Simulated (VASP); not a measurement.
Energy against volume of TaC (rock salt). Calculation: PBEsol GGA, VASP's PBE PAW potentials (set 64) (plane waves; VASP). Run with 520 eV cut-off, 14×14×14 Γ-centred mesh, first-order Methfessel-Paxton smearing of 0.10 eV, potentials Ta_pv C.

```json
[
 {"V (Å³/atom)": "10.308", "E (eV/atom)": "-11.71121"},
 {"V (Å³/atom)": "10.637", "E (eV/atom)": "-11.74740"},
 {"V (Å³/atom)": "10.966", "E (eV/atom)": "-11.75871"},
 {"V (Å³/atom)": "11.295", "E (eV/atom)": "-11.74876"}
]
```

Problem. Fit these four points and predict the energy of the run at 11.624 Å³/atom.

Solution. A cubic in V^(−2/3), the third-order Birch-Murnaghan form, passes through the four points with V0 = 10.97 Å³/atom and B0 = 344 GPa, and gives -11.7206 eV/atom there. The run gave -11.7206 eV/atom, -0.0 meV/atom from the fit; all five points give B0 = 344 GPa.

The compound is TaC in the rock salt structure. It was relaxed first.
